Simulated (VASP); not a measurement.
# LiSi2S4 (P4/mmm) in VASP: single point with PBE

Aim: the single point of LiSi2S4 with PBE.

Everything below comes from runs of VASP 6.6.1. Logs are shortened: lines on timing, memory, paths and dates and some standing lists are left out, and cuts for length are marked.

## 1. The crystal as given

It takes space group P4/mmm (No. 123, tetragonal). Conventional cell: a = 6.871 Å, b = 6.871 Å, c = 2.505 Å, α = 90.00°, β = 90.00°, γ = 90.00°. Around Li (site symmetry 4/mmm) lie 2 Li at 2.51 Å and 8 S at 2.68 Å. Si (site symmetry mmm) has 4 S at 2.43 Å and 2 Si at 2.51 Å as nearest neighbours. S (site symmetry m2m) has 2 Si at 2.43 Å and 2 S at 2.51 Å and 2 Li at 2.68 Å as nearest neighbours.

The cell was built by a generator and needn't be a form met in nature.

## 2. Single point, PBE

Contents of INCAR:

```
SYSTEM = LiSi2S4
PREC = Accurate
ENCUT = 520
EDIFF = 1E-7
ISMEAR = 0
SIGMA = 0.1
LREAL = .False.
LASPH = .True.
NELM = 100
ALGO = Fast
ISIF = 2
LWAVE = .False.
LCHARG = .False.
GGA = PE
NBANDS = 26
```

Contents of KPOINTS:

```
Automatic mesh
0
Gamma
  6 6 16
  0 0 0
```

Contents of POSCAR:

```
LiSi2S4
1.0
    6.8712451146      0.0000000000      0.0000000000
    0.0000000000      6.8712451146      0.0000000000
    0.0000000000      0.0000000000      2.5053900844
Li Si S
1 2 4
Direct
    0.5000000000      0.5000000000      0.5000000000
    0.0000000000      0.5000000000      0.0000000000
    0.5000000000      0.0000000000      0.0000000000
    0.7432658345      0.7432658345      0.0000000000
    0.2567341655      0.2567341655      0.0000000000
    0.2567341655      0.7432658345      0.0000000000
    0.7432658345      0.2567341655      0.0000000000
```

Potentials or basis: VASP PAW PBE potentials, release 64 (Li_sv, Si, S).

Command:

```
cat potpaw_PBE.64/Li_sv/POTCAR potpaw_PBE.64/Si/POTCAR potpaw_PBE.64/S/POTCAR > POTCAR
mpirun -np 1 vasp_std > vasp.out
```

OUTCAR:

```text
SYSTEM = LiSi2S4
   PREC = Accurate
   ENCUT = 520
   EDIFF = 1E-7
   ISMEAR = 0
   LREAL = .False.
   LASPH = .True.
   NELM = 100
   ISIF = 2
   GGA = PE

 ion  position               nearest neighbor table
   1  0.500  0.500  0.500-   4 2.68   5 2.68   6 2.68   7 2.68   4 2.68   5 2.68   6 2.68   7 2.68

   2  0.000  0.500  0.000-   4 2.43   5 2.43   6 2.43   7 2.43
   3  0.500  0.000  0.000-   4 2.43   5 2.43   6 2.43   7 2.43
   4  0.743  0.743  0.000-   2 2.43   3 2.43   1 2.68   1 2.68
   5  0.257  0.257  0.000-   2 2.43   3 2.43   1 2.68   1 2.68
   6  0.257  0.743  0.000-   2 2.43   3 2.43   1 2.68   1 2.68
   7  0.743  0.257  0.000-   2 2.43   3 2.43   1 2.68   1 2.68

  LATTYP: Found a simple tetragonal cell.
 ALAT       =     6.8712451146
 C/A-ratio  =     0.3646195184

  Lattice vectors:

 A1 = (   6.8712451146,   0.0000000000,   0.0000000000)
 A2 = (   0.0000000000,   6.8712451146,   0.0000000000)
 A3 = (   0.0000000000,   0.0000000000,   2.5053900844)

Analysis of symmetry for initial positions (statically):
=====================================================================
 Subroutine PRICEL returns:
 Original cell was already a primitive cell.

 Routine SETGRP: Setting up the symmetry group for a
 simple tetragonal supercell.

 Subroutine GETGRP returns: Found 16 space group operations
 (whereof 16 operations were pure point group operations)
 out of a pool of 16 trial point group operations.

The static configuration has the point symmetry D_4h.

Analysis of symmetry for dynamics (positions and initial velocities):
=====================================================================
 Subroutine PRICEL returns:
 Original cell was already a primitive cell.

 Routine SETGRP: Setting up the symmetry group for a
 simple tetragonal supercell.

 Subroutine GETGRP returns: Found 16 space group operations
 (whereof 16 operations were pure point group operations)
 out of a pool of 16 trial point group operations.

The dynamic configuration has the point symmetry D_4h.

 Subroutine INISYM returns: Found 16 space group operations
 (whereof 16 operations are pure point group operations),
 and found     1 'primitive' translations

----------------------------------------------------------------------------------------

                                     Primitive cell

  volume of cell :     118.2895

  direct lattice vectors                    reciprocal lattice vectors
     6.871245115  0.000000000  0.000000000     0.145534031  0.000000000  0.000000000
     0.000000000  6.871245115  0.000000000     0.000000000  0.145534031  0.000000000
     0.000000000  0.000000000  2.505390084     0.000000000  0.000000000  0.399139442

  length of vectors
     6.871245115  6.871245115  2.505390084     0.145534031  0.145534031  0.399139442

  position of ions in fractional coordinates (direct lattice)
     0.500000000  0.500000000  0.500000000
     0.000000000  0.500000000  0.000000000
     0.500000000  0.000000000  0.000000000
     0.743265835  0.743265835  0.000000000
     0.256734165  0.256734165  0.000000000
     0.256734165  0.743265835  0.000000000
     0.743265835  0.256734165  0.000000000

  ion indices of the primitive-cell ions
   primitive index   ion index
                 1           1
                 2           2
                 3           3
                 4           4
                 5           5
                 6           6
                 7           7

----------------------------------------------------------------------------------------

 KPOINTS: Automatic mesh

Automatic generation of k-mesh.
 Grid dimensions read from file:
 generate k-points for:    6    6   16

 Generating k-lattice:

  Cartesian coordinates                     Fractional coordinates (reciprocal lattice)
     0.024255672  0.000000000  0.000000000     0.166666667  0.000000000  0.000000000
     0.000000000  0.024255672  0.000000000     0.000000000  0.166666667  0.000000000
     0.000000000  0.000000000  0.024946215     0.000000000  0.000000000  0.062500000

  Length of vectors
     0.024255672  0.024255672  0.024946215

  Shift w.r.t. Gamma in fractional coordinates (k-lattice)
     0.000000000  0.000000000  0.000000000

 Subroutine IBZKPT returns following result:
 ===========================================

 Found     90 irreducible k-points:

 Following reciprocal coordinates:
            Coordinates               Weight
  0.000000  0.000000  0.000000      1.000000
  0.166667  0.000000  0.000000      4.000000
  0.333333  0.000000  0.000000      4.000000
  0.500000  0.000000  0.000000      2.000000
  0.166667  0.166667  0.000000      4.000000
  0.333333  0.166667  0.000000      8.000000
[... 16 lines left out ...]
  0.333333  0.000000  0.125000      8.000000
  0.500000  0.000000  0.125000      4.000000
 [... further k-points ...]
   k-points           NKPTS =     90   k-points in BZ     NKDIM =     90   number of bands    NBANDS=     26
   number of dos      NEDOS =    301   number of ions     NIONS =      7
   total plane-waves  NPLWV =  58320
   dimension x,y,z NGX =    54 NGY =   54 NGZ =   20
   dimension x,y,z NGXF=   108 NGYF=  108 NGZF=   40
   ions per type =               1   2   4
   NGX,Y,Z   is equivalent  to a cutoff of  13.06, 13.06, 13.27 a.u.
   NGXF,Y,Z  is equivalent  to a cutoff of  26.13, 26.13, 26.54 a.u.
 SYSTEM =  LiSi2S4
   PREC   = accura    normal or accurate (medium, high low for compatibility)
   ISTART =      0    job   : 0-new  1-cont  2-samecut
   ICHARG =      2    charge: 1-file 2-atom 10-const
   ISPIN  =      1    spin polarized calculation?
   LNONCOLLINEAR =      F non collinear calculations
   LSORBIT =      F    spin-orbit coupling
   LASPH  =      T    aspherical Exc in radial PAW
   ENCUT  =  520.0 eV  38.22 Ry    6.18 a.u.  12.78 12.78  4.66*2*pi/ulx,y,z
   NELM   =    100;   NELMIN=  2; NELMDL= -5     # of ELM steps
   EDIFF  = 0.1E-06   stopping-criterion for ELM
   LREAL  =      F    real-space projection
   EDIFFG = 0.1E-05   stopping-criterion for IOM
   NSW    =      0    number of steps for IOM
   IBRION =     -1    ionic relax: 0-MD 1-quasi-New 2-CG
   NFREE  =      0    steps in history (QN), initial steepest desc. (CG)
   ISIF   =      2    stress and relaxation
   ISYM   =      2    0-nonsym 1-usesym 2-fastsym
   POTIM  = 0.5000    time-step for ionic-motion
   TEBEG  =    0.0;   TEEND  =   0.0 temperature during run
   PSTRESS=    0.0 pullay stress
   NELECT =      35.0000    total number of electrons
   NUPDOWN=      -1.0000    fix difference up-down
   EMIN   =  10.00;   EMAX   =-10.00  energy-range for DOS
   EFERMI =   0.00;   METHOD = LEGACY
   ISMEAR =     0;   SIGMA  =   0.10  broadening in eV -4-tet -1-fermi 0-gaus
   EFERMI_NEDOS =   21; number of points for ismear=-14 and -15
   IALGO  =     68    algorithm
   IMIX   =      4    mixing-type and parameters
     AMIX     =   0.40;   BMIX     =  1.00
     AMIX_MAG =   1.60;   BMIX_MAG =  1.00
  volume/ion in A,a.u.               =      16.90       114.04
  Fermi-wavevector in a.u.,A,eV,Ry     =   1.090893  2.061489 16.191576  1.190047
  Thomas-Fermi vector in A             =   2.227127
   LORBIT       =      0    0 simple, 1 ext, 2 COOP (PROOUT), +10 PAW based schemes
   GGA     = PE    functional components
   LHFCALC =     F    Hartree Fock is set to
   AEXX    =    0.0000 exact exchange contribution
   IVDW    =     0    specifies the selected vdW correction
   LEPSILON=     F    determine dielectric tensor
   LRPA    =     F    only Hartree local field effects (RPA)
 non-spin polarized calculation
 RMM-DIIS sequential band-by-band and
 Gauss-broadening in eV      SIGMA  =   0.10
  energy-cutoff  :      520.00
  volume of cell :      118.29
 maximum number of plane-waves:      3220
 NGX is ok and might be reduce to    54
   NGX = 25   NGY = 25   NGZ =  9

 number of electron      35.0000008 magnetization

 Free energy of the ion-electron system (eV)
  ---------------------------------------------------
  ext. energy  EPLUGINS =         0.00000000
  ---------------------------------------------------
  free energy    TOTEN  =       -30.76907057 eV

  energy without entropy =      -30.75860406  energy(sigma->0) =      -30.76383731

 E-fermi :   5.9770     XC(G=0):  -9.8933

 val. band max:        5.9756658724   @ k =   0.3333   0.1667   0.1875
 cond. band min:       6.0071924505   @ k =   0.3333   0.0000   0.4375
 fundamental gap:      0.0315265781
 Fermi energy:         5.9769699798

 k-point     1 :       0.0000    0.0000    0.0000
  band No.  band energies     occupation
      1     -39.9786      2.00000
      2      -9.6477      2.00000
      3      -8.5827      2.00000
      4      -8.5827      2.00000
      5      -7.8317      2.00000
      6      -5.1545      2.00000
[... 18 lines left out ...]
     25      11.9969      0.00000
     26      13.7195      0.00000

 k-point     2 :       0.1667    0.0000    0.0000
  band No.  band energies     occupation
      1     -39.9786      2.00000
      2      -9.5963      2.00000
      3      -8.6858      2.00000
      4      -8.5438      2.00000
      5      -7.8883      2.00000
      6      -4.9646      2.00000
[... 18 lines left out ...]
     25      11.9328      0.00000
     26      13.0331      0.00000

 k-point     3 :       0.3333    0.0000    0.0000
  band No.  band energies     occupation
      1     -39.9786      2.00000
      2      -9.4485      2.00000
      3      -8.9280      2.00000
      4      -8.4377      2.00000
      5      -8.0292      2.00000
      6      -4.4641      2.00000
[... 572 lines left out ...]
 k-point    23 :       0.3333    0.0000    0.1250
  band No.  band energies     occupation
      1     -39.9716      2.00000
      2      -9.1359      2.00000
      3      -8.6171      2.00000
      4      -8.1301      2.00000
      5      -7.7232      2.00000
      6      -4.1345      2.00000
[... 18 lines left out ...]
     25      11.4974      0.00000
     26      12.3585      0.00000

 k-point    24 :       0.5000    0.0000    0.1250
  band No.  band energies     occupation
      1     -39.9716      2.00000
      2      -8.9568      2.00000
      3      -8.8391      2.00000
      4      -8.0326      2.00000
      5      -7.8377      2.00000
      6      -3.5289      2.00000
[... 18 lines left out ...]
     25      11.4145      0.00000
     26      13.3184      0.00000

 [... further k-points ...]
[... 5 lines left out ...]
  --------------------------------------------------------------------------------------
  -------------------------------------------------------------------------------------
  Total       -0.0793694     -0.0793694     -0.1484457      0.0000000      0.0000000      0.0000000
  in kB       -1.0750217     -1.0750217     -2.0106287      0.0000000      0.0000000      0.0000000
  external PRESSURE =      -1.3868907 kB  Pullay stress =       0.0000000 kB

 VOLUME and BASIS-vectors are now :
 -----------------------------------------------------------------------------
  energy-cutoff  :      520.00
  volume of cell :      118.29
      direct lattice vectors                 reciprocal lattice vectors
     6.871245115  0.000000000  0.000000000     0.145534031  0.000000000  0.000000000
     0.000000000  6.871245115  0.000000000     0.000000000  0.145534031  0.000000000
     0.000000000  0.000000000  2.505390084     0.000000000  0.000000000  0.399139442

 POSITION                                       TOTAL-FORCE (eV/Angst)
 -----------------------------------------------------------------------------------
      3.43562      3.43562      1.25270         0.000000      0.000000      0.000000
      0.00000      3.43562      0.00000         0.000000      0.000000      0.000000
      3.43562      0.00000      0.00000         0.000000      0.000000      0.000000
      5.10716      5.10716      0.00000         0.001283      0.001283     -0.000000
      1.76408      1.76408      0.00000        -0.001283     -0.001283      0.000000
      1.76408      5.10716      0.00000        -0.001283      0.001283      0.000000
      5.10716      1.76408      0.00000         0.001283     -0.001283     -0.000000
 -----------------------------------------------------------------------------------
    total drift:                                0.000000     -0.000000     -0.000000

  FREE ENERGIE OF THE ION-ELECTRON SYSTEM (eV)
  ---------------------------------------------------
  free  energy   TOTEN  =       -30.7690705653 eV

  energy  without entropy=      -30.7586040623  energy(sigma->0) =      -30.76383731
```

Run time: 4.8 min. Hardware: 1 thread of Intel Xeon Platinum 8488C (Sapphire Rapids), shared host; peak memory 0.37 GiB.

What came out:

```
Free energy            : -30.7691 eV
Band gap on the k mesh : none (metal or under the smearing width)
```

Levels at points of the mesh, in eV from the Fermi level:
| k point | band 15 | band 16 | band 17 | band 18 | band 19 | band 20 | band 21 | band 22 |
| --- | --- | --- | --- | --- | --- | --- | --- | --- |
| (0.00, 0.00, 0.00) | 0.07 | 0.29 | 0.29 | 3.55 | 3.69 | 3.87 | 3.99 | 3.99 |
| (0.50, 0.00, 0.00) | -2.15 | 3.36 | 3.37 | 3.52 | 3.71 | 3.81 | 4.10 | 4.17 |
| (0.50, 0.50, 0.00) | -1.33 | 0.61 | 1.33 | 3.88 | 3.91 | 3.91 | 4.06 | 6.20 |
| (0.00, 0.00, 0.50) | -1.70 | -1.63 | -1.14 | -0.32 | -0.32 | 0.66 | 2.74 | 2.74 |
| (0.50, 0.00, 0.50) | -2.64 | -2.21 | -1.71 | -0.08 | 0.18 | 0.65 | 1.19 | 3.99 |
| (0.50, 0.50, 0.50) | -2.64 | -1.79 | -1.10 | -1.10 | -0.81 | 2.55 | 2.55 | 3.00 |

Caveat: the cutoff is under 1.25 times the usual one of these potentials, so pressure, stress and relaxed cells hold a basis-set (Pulay) error.
